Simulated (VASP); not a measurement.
Method: LDA (Ceperley-Alder, Perdew-Zunger), VASP's LDA PAW potentials (set 64) (plane waves; VASP).

Gaps are without spin-orbit coupling.

Task: Order these relaxed crystals by band gap, smallest first: Li2S, Fm-3m (225); CaS, Fm-3m (225); SiC, F-43m (216); Cd2TeSe, P-4m2 (115).

Result: Cd2TeSe, P-4m2 (115) (0.38 eV), SiC, F-43m (216) (1.29 eV), CaS, Fm-3m (225) (1.97 eV), Li2S, Fm-3m (225) (3.12 eV)
